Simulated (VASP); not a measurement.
# A VASP study of MnS (PBE + D3(BJ) + U): structure first, properties next, part 4 of 11

What structure does MnS take at this level, and what are its properties? The start is a cell from a database of measured crystal structures.

VASP 6.6.1, plane waves and PAW; the level of theory is named at each step.

So far, gap on the k-mesh (eV): step 2 (magnetic order: ferromagnetic) 0.312; step 3 (magnetic order: antiferromagnetic, q = (0, 0, 1/2)) 2.08.

The database entry behind the starting cell differs from later determinations by our own check (an axis about 0.2 % short against later determinations), so it need not match the best structure at ambient conditions.

## (6) Relaxing cell and atoms (PBE + D3(BJ) + U)

This step: PBE with D3(BJ), DFT+U (Mn d 3 eV), spin-polarised from an antiferromagnetic start; plane waves and PAW (Mn_pv, S) (VASP 6.6.1).

The start need not lie at this functional's minimum. ISIF = 3 frees volume, shape and positions, and EDIFFG sets the threshold on forces and stress at which the search stops.

Input file INCAR:

```
SYSTEM = MnS
PREC = Accurate
ENCUT = 400
EDIFF = 1E-06
NELM = 100
ISMEAR = 0
SIGMA = 0.05
LREAL = .FALSE.
ALGO = Normal
GGA = PE
IVDW = 12
NBANDS = 27
ISPIN = 2
MAGMOM = 4.45 -4.45 0 0
LDAU = .TRUE.
LDAUTYPE = 2
LDAUL = 2 -1
LDAUU = 3 0
LDAUJ = 0 0
LDAUPRINT = 1
LASPH = .TRUE.
LMAXMIX = 4
LORBIT = 11
LWAVE = .FALSE.
LCHARG = .FALSE.
KPAR = 4
IBRION = 2
NSW = 60
ISIF = 3
EDIFFG = -0.01
```

Input file POSCAR:

```
MnS
1.0
    0.0000000000      2.6045000000      2.6045000000
    2.6045000000      0.0000000000      2.6045000000
    5.2090000000      5.2090000000      0.0000000000
Mn S
2 2
Direct
    0.0000000000      0.0000000000      0.0000000000
    0.0000000000      0.0000000000      0.5000000000
    0.5000000000      0.5000000000      0.2500000000
    0.5000000000      0.5000000000      0.7500000000
```

Input file KPOINTS:

```
Automatic mesh
0
Gamma
7 7 7
0 0 0
```

Potentials, in the order of the species: Mn_pv and S (PBE family, release 64).

The run is started by

```sh
> mpirun -np 4 vasp_std
```

Log:

```text
[... set-up lines as in an earlier step ...]
 entering main loop
       N       E                     dE             d eps       ncg     rms          rms(c)
DAV:   1     0.332129250724E+03    0.33213E+03   -0.18542E+04  5288   0.126E+03
DAV:   2    -0.137859006912E+01   -0.33351E+03   -0.32258E+03  4832   0.377E+02
DAV:   3    -0.259472840340E+02   -0.24569E+02   -0.24183E+02  5691   0.105E+02
DAV:   4    -0.265950710872E+02   -0.64779E+00   -0.64602E+00  5459   0.172E+01
DAV:   5    -0.266069265725E+02   -0.11855E-01   -0.11852E-01  5655   0.262E+00    0.152E+01
DAV:   6    -0.258106888257E+02    0.79624E+00   -0.16618E+01  5236   0.404E+01    0.152E+01
DAV:   7    -0.264753173780E+02   -0.66463E+00   -0.24163E+00  4930   0.120E+01    0.912E+00
DAV:   8    -0.264890470776E+02   -0.13730E-01   -0.26433E-01  5447   0.443E+00    0.491E+00
DAV:   9    -0.265094319366E+02   -0.20385E-01   -0.39732E-02  5142   0.187E+00    0.485E-01
DAV:  10    -0.265161810018E+02   -0.67491E-02   -0.80156E-03  5736   0.130E+00    0.273E-01
DAV:  11    -0.265166314076E+02   -0.45041E-03   -0.12465E-03  5849   0.251E-01    0.173E-01
DAV:  12    -0.265167733243E+02   -0.14192E-03   -0.29638E-04  5409   0.112E-01    0.677E-02
DAV:  13    -0.265167907270E+02   -0.17403E-04   -0.19377E-05  5085   0.388E-02    0.237E-02
DAV:  14    -0.265167900698E+02    0.65721E-06   -0.88456E-06  5411   0.184E-02
   1 F= -.28150925E+02 E0= -.28150925E+02  d E =-.281509E+02  mag=    -0.0000
 curvature:   0.00 expect dE= 0.000E+00 dE for cont linesearch  0.000E+00
 trial: gam= 0.00000 g(F)=  0.160E-58 g(S)=  0.550E-01 ort = 0.000E+00 (trialstep = 0.100E+01)
 search vector abs. value=  0.550E-01
 bond charge predicted
       N       E                     dE             d eps       ncg     rms          rms(c)
DAV:   1    -0.273826015969E+02   -0.86581E+00   -0.17564E+01  5313   0.506E+01    0.946E+00
DAV:   2    -0.264520695595E+02    0.93053E+00   -0.29984E+00  5278   0.234E+01    0.763E+00
DAV:   3    -0.264917556927E+02   -0.39686E-01   -0.21240E-01  5142   0.333E+00    0.190E+00
DAV:   4    -0.264676712198E+02    0.24084E-01   -0.48606E-02  5567   0.142E+00    0.111E+00
DAV:   5    -0.264619452813E+02    0.57259E-02   -0.15414E-02  5069   0.950E-01    0.739E-01
DAV:   6    -0.264610797555E+02    0.86553E-03   -0.23124E-03  5078   0.381E-01    0.202E-01
DAV:   7    -0.264613673815E+02   -0.28763E-03   -0.69350E-04  5080   0.244E-01    0.102E-01
DAV:   8    -0.264613433654E+02    0.24016E-04   -0.12738E-04  5322   0.897E-02    0.313E-02
DAV:   9    -0.264613420859E+02    0.12795E-05   -0.76303E-06  5686   0.198E-02    0.178E-02
DAV:  10    -0.264613421153E+02   -0.29407E-07   -0.12827E-06  3455   0.949E-03
   2 F= -.28171433E+02 E0= -.28171433E+02  d E =-.205079E-01  mag=    -0.0000
[...]
3 F= -.28173129E+02 E0= -.28173129E+02  d E =-.222041E-01  mag=    -0.0000
[...]
4 F= -.28173123E+02 E0= -.28173123E+02  d E =-.221985E-01  mag=    -0.0000
 curvature:  -0.39 expect dE=-0.111E-03 dE for cont linesearch -0.979E-05
 ZBRENT: accuracy reached
 trial: gam=-0.01622 g(F)=  0.104E-58 g(S)=  0.286E-03 ort = 0.118E-02 (trialstep = 0.955E+00)
 search vector abs. value=  0.262E-03
 bond charge predicted
       N       E                     dE             d eps       ncg     rms          rms(c)
DAV:   1    -0.264813993691E+02   -0.77699E-03   -0.26088E-02  4878   0.118E+00    0.181E-01
DAV:   2    -0.264810680825E+02    0.33129E-03   -0.62301E-04  5520   0.228E-01    0.110E-01
DAV:   3    -0.264809679401E+02    0.10014E-03   -0.88985E-05  5526   0.100E-01    0.619E-02
DAV:   4    -0.264809385566E+02    0.29384E-04   -0.41925E-05  5928   0.525E-02    0.168E-02
DAV:   5    -0.264809386571E+02   -0.10050E-06   -0.39099E-06  4313   0.175E-02
   5 F= -.28173327E+02 E0= -.28173327E+02  d E =-.203387E-03  mag=     0.0000
 trial-energy change:   -0.000203  1 .order   -0.000207   -0.000255   -0.000160
 step:   2.5609(harm=  2.5609)  dis= 0.00000  next Energy=   -28.173465 (dE=-0.341E-03)
 reached required accuracy - stopping structural energy minimisation
```

Run time: 61 s. Hardware: 4 MPI ranks of Intel Xeon Platinum 8559C (Emerald Rapids), shared host; peak memory 1 GiB.

From OUTCAR (step 6):

```text
   NELECT =      38.0000    total number of electrons

 Edisp (eV)   -1.69250

atom =   1  type =  1  l = 2

 onsite density matrix

spin component  1

  0.9258 -0.0001 -0.0014 -0.0001  0.0000
 -0.0001  0.9258 -0.0007  0.0001  0.0012
 -0.0014 -0.0007  0.9467 -0.0007 -0.0000
 -0.0001  0.0001 -0.0007  0.9258 -0.0012
  0.0000  0.0012 -0.0000 -0.0012  0.9467

spin component  2

  0.0197 -0.0001  0.0012 -0.0001  0.0000
 -0.0001  0.0197  0.0006  0.0001 -0.0010
  0.0012  0.0006  0.1089  0.0006  0.0000
 -0.0001  0.0001  0.0006  0.0197  0.0010
  0.0000 -0.0010  0.0000  0.0010  0.1089

 occupancies and eigenvectors

  o =  0.0196  v =  0.0000  0.0000  0.0000  0.0000  0.0000  0.7687  0.1461 -0.0153  0.6225 -0.0055      0.0000  0.0000  0.0000  0.0000  0.0000  0.0000  0.0000  0.0000  0.0000  0.0000
  o =  0.0196  v =  0.0000  0.0000  0.0000  0.0000  0.0000  0.2751  0.8032 -0.0055 -0.5282  0.0153      0.0000  0.0000  0.0000  0.0000  0.0000  0.0000  0.0000  0.0000  0.0000  0.0000
  o =  0.0198  v =  0.0000  0.0000  0.0000  0.0000  0.0000  0.5774 -0.5774  0.0000 -0.5774 -0.0000      0.0000  0.0000  0.0000  0.0000  0.0000  0.0000  0.0000  0.0000  0.0000  0.0000
  o =  0.1089  v =  0.0000  0.0000  0.0000  0.0000  0.0000  0.0003  0.0117  0.0253 -0.0114 -0.9995      0.0000  0.0000  0.0000  0.0000  0.0000  0.0000  0.0000  0.0000  0.0000  0.0000
  o =  0.1089  v =  0.0000  0.0000  0.0000  0.0000  0.0000 -0.0133 -0.0064 -0.9995 -0.0069 -0.0253      0.0000  0.0000  0.0000  0.0000  0.0000  0.0000  0.0000  0.0000  0.0000  0.0000
  o =  0.9255  v = -0.0711  0.6667 -0.0068 -0.7378 -0.0778  0.0000  0.0000  0.0000  0.0000  0.0000      0.0000  0.0000  0.0000  0.0000  0.0000  0.0000  0.0000  0.0000  0.0000  0.0000
  o =  0.9255  v =  0.8109  0.4670  0.0778  0.3439 -0.0068  0.0000  0.0000  0.0000  0.0000  0.0000      0.0000  0.0000  0.0000  0.0000  0.0000  0.0000  0.0000  0.0000  0.0000  0.0000
  o =  0.9260  v = -0.5774  0.5774 -0.0000  0.5774 -0.0000  0.0000  0.0000  0.0000  0.0000  0.0000      0.0000  0.0000  0.0000  0.0000  0.0000  0.0000  0.0000  0.0000  0.0000  0.0000
  o =  0.9468  v =  0.0637  0.0319 -0.9969  0.0319  0.0000  0.0000  0.0000  0.0000  0.0000  0.0000      0.0000  0.0000  0.0000  0.0000  0.0000  0.0000  0.0000  0.0000  0.0000  0.0000
  o =  0.9468  v =  0.0000  0.0552  0.0000 -0.0552  0.9969  0.0000  0.0000  0.0000  0.0000  0.0000      0.0000  0.0000  0.0000  0.0000  0.0000  0.0000  0.0000  0.0000  0.0000  0.0000

atom =   2  type =  1  l = 2

 onsite density matrix

spin component  1

  0.0197 -0.0001  0.0012 -0.0001 -0.0000
 -0.0001  0.0197  0.0006  0.0001 -0.0010
  0.0012  0.0006  0.1089  0.0006 -0.0000
 -0.0001  0.0001  0.0006  0.0197  0.0010
 -0.0000 -0.0010 -0.0000  0.0010  0.1089

spin component  2

  0.9258 -0.0001 -0.0014 -0.0001  0.0000
 -0.0001  0.9258 -0.0007  0.0001  0.0012
 -0.0014 -0.0007  0.9467 -0.0007  0.0000
 -0.0001  0.0001 -0.0007  0.9258 -0.0012
  0.0000  0.0012  0.0000 -0.0012  0.9467

 occupancies and eigenvectors

  o =  0.0196  v = -0.8052 -0.2862  0.0161 -0.5190  0.0027  0.0000  0.0000  0.0000  0.0000  0.0000      0.0000  0.0000  0.0000  0.0000  0.0000  0.0000  0.0000  0.0000  0.0000  0.0000
  o =  0.0196  v =  0.1344  0.7646 -0.0027 -0.6302  0.0161  0.0000  0.0000  0.0000  0.0000  0.0000      0.0000  0.0000  0.0000  0.0000  0.0000  0.0000  0.0000  0.0000  0.0000  0.0000
  o =  0.0198  v = -0.5774  0.5774 -0.0000  0.5774  0.0000  0.0000  0.0000  0.0000  0.0000  0.0000      0.0000  0.0000  0.0000  0.0000  0.0000  0.0000  0.0000  0.0000  0.0000  0.0000
  o =  0.1089  v =  0.0133  0.0062  0.9992  0.0071  0.0378  0.0000  0.0000  0.0000  0.0000  0.0000      0.0000  0.0000  0.0000  0.0000  0.0000  0.0000  0.0000  0.0000  0.0000  0.0000
  o =  0.1089  v = -0.0005 -0.0118 -0.0378  0.0113  0.9992  0.0000  0.0000  0.0000  0.0000  0.0000      0.0000  0.0000  0.0000  0.0000  0.0000  0.0000  0.0000  0.0000  0.0000  0.0000
  o =  0.9255  v =  0.0000  0.0000  0.0000  0.0000  0.0000  0.0936  0.7471  0.0090 -0.6535 -0.0775      0.0000  0.0000  0.0000  0.0000  0.0000  0.0000  0.0000  0.0000  0.0000  0.0000
  o =  0.9255  v =  0.0000  0.0000  0.0000  0.0000  0.0000  0.8086  0.3232  0.0775  0.4854  0.0090      0.0000  0.0000  0.0000  0.0000  0.0000  0.0000  0.0000  0.0000  0.0000  0.0000
  o =  0.9260  v =  0.0000  0.0000  0.0000  0.0000  0.0000  0.5774 -0.5774  0.0000 -0.5774 -0.0000      0.0000  0.0000  0.0000  0.0000  0.0000  0.0000  0.0000  0.0000  0.0000  0.0000
  o =  0.9468  v =  0.0000  0.0000  0.0000  0.0000  0.0000 -0.0637 -0.0319  0.9969 -0.0319 -0.0000      0.0000  0.0000  0.0000  0.0000  0.0000  0.0000  0.0000  0.0000  0.0000  0.0000
  o =  0.9468  v =  0.0000  0.0000  0.0000  0.0000  0.0000  0.0000  0.0552  0.0000 -0.0552  0.9969      0.0000  0.0000  0.0000  0.0000  0.0000  0.0000  0.0000  0.0000  0.0000  0.0000

 E-fermi :   6.6723

 spin component 1
 k-point     1 :       0.0000    0.0000    0.0000
  band No.  band energies     occupation
    ...
     15       5.2649      1.00000
     16       5.2649      1.00000
     17       5.3728      1.00000
     18       5.3728      1.00000
     19       5.4164      1.00000
     20       9.0587      0.00000
     21       9.0588      0.00000
     22       9.1291      0.00000
     23       9.5940      0.00000
     24      10.1505      0.00000
    ...

 k-point     2 :       0.1429    0.0000    0.0000
  band No.  band energies     occupation
    ...
     15       4.1564      1.00000
     16       4.4457      1.00000
     17       4.6681      1.00000
     18       5.8114      1.00000
     19       5.8601      1.00000
     20       8.8616      0.00000
     21       9.1874      0.00000
     22       9.2812      0.00000
     23       9.7418      0.00000
     24       9.7722      0.00000
    ...

 Edisp (eV)   -1.69239

  Total      -0.01850    -0.01850    -0.01850    -0.03872     0.03872     0.03872
  in kB      -0.43409    -0.43409    -0.43409    -0.90861     0.90861     0.90861
  external pressure =       -0.43 kB  Pullay stress =        0.00 kB

 POSITION                                       TOTAL-FORCE (eV/Angst)
 -----------------------------------------------------------------------------------
      5.14175      7.72035      2.59404         0.000000     -0.000000     -0.000000
      2.57087      2.57087      0.00772        -0.000000     -0.000000     -0.000000
      2.57474      2.57474      2.58246        -0.000000      0.000000      0.000000
      5.14561      5.14561      2.59018        -0.000000      0.000000      0.000000
 -----------------------------------------------------------------------------------
    total drift:                                0.000000      0.000000      0.000000

  FREE ENERGIE OF THE ION-ELECTRON SYSTEM (eV)
  ---------------------------------------------------
  free  energy   TOTEN  =       -28.1733268022 eV

  energy  without entropy=      -28.1733268022  energy(sigma->0) =      -28.17332680

 reached required accuracy - stopping structural energy minimisation

 magnetization (x)
# of ion       s       p       d       tot
------------------------------------------
    1        0.023   0.019   4.385   4.427
    2       -0.023  -0.019  -4.385  -4.427
    3        0.000   0.000   0.000   0.000
    4        0.000   0.000   0.000   0.000
--------------------------------------------------
tot          0.000   0.000   0.000   0.000

[... 7 parts as in an earlier step ...]

[... 10 further parts left out ...]
```

The magnetic order is the lowest of the few collinear ones that converged above; longer or canted patterns were not tried. The cell is doubled for it, so bands and modes from the zone boundary of the chemical cell fold onto Γ and the labels are those of the larger cell. The run keeps the 12 symmetry operations of its start, so it cannot find a distortion of lower symmetry.

Step by step:

```tsv
step	energy less that of the first step (eV)	largest force (eV/Å)	pressure (GPa)	volume (Å³)
1	0.0000	0.0000	-2.78	70.67
2	-0.0205	0.0000	0.86	67.58
3	-0.0222	0.0000	0.07	68.22
4	-0.0222	0.0000	-0.04	68.27
5	-0.0224	0.0000	-0.04	68.27
```

```tsv
cell as run	before	after	change
a (Å)	3.683	3.647	-1.0 %
b (Å)	3.683	3.647	-1.0 %
c (Å)	7.367	7.272	-1.3 %
α (°)	60.00	59.90	-0.2 %
β (°)	60.00	59.90	-0.2 %
volume (Å³/atom)	17.67	17.07	-3.4 %
```

The relaxed structure:

```xyz
4
Lattice="0.0000 2.5786 2.5786 2.5786 0.0000 2.5786 5.1417 5.1417 0.0154" Properties=species:S:1:pos:R:3 pbc="T T T"
Mn    0.0000    0.0000    0.0000
Mn    2.5709    2.5709    0.0077
S     2.5747    2.5747    2.5825
S     5.1456    5.1456    2.5902
```

This step gave:

* irreducible k-points: 44
* symmetry operations: 12
* free energy (TOTEN): -28.17 eV
* Fermi energy: 6.672 eV
* pressure: -0.04341 GPa
* valence top at k: 0, 0, 0.4286
* conduction bottom at k: 0.4286, 0.4286, 0
* least direct gap at k: 0.4286, 0, 0
* SCF cycles over all ionic steps: 43
* gap on the k-mesh: 1.986 eV
* least direct gap on the k-mesh: 2.499 eV

Spin moment in the PAW sphere by atom:

```tsv
atom	spin moment in the PAW sphere (μB)
Mn1	4.43
Mn2	-4.43
S3	0.00
S4	0.00
```

It ends with forces that vanish by symmetry and a pressure of -0.04 GPa.

[end of part 4 of 11]

[Lines on the potential files, build, host, timing and source positions are cut from VASP's logs without a mark.]

[Logs are printed without paths, hosts, clocks, repeated set-up lines and the standing remarks that a program may print on its own settings, such as how far it seeks lower states.]

[Hosts, paths, dates, database ids (printed as entryN), source tags and the programs' standing remarks are cut or masked in the printed files.]

[A measured line is paired with the nearest computed mode of its activity, which favours agreement.]

[In band tables of VASP the shares of atoms and orbitals are scaled to a sum of 1 inside the atoms' spheres.]
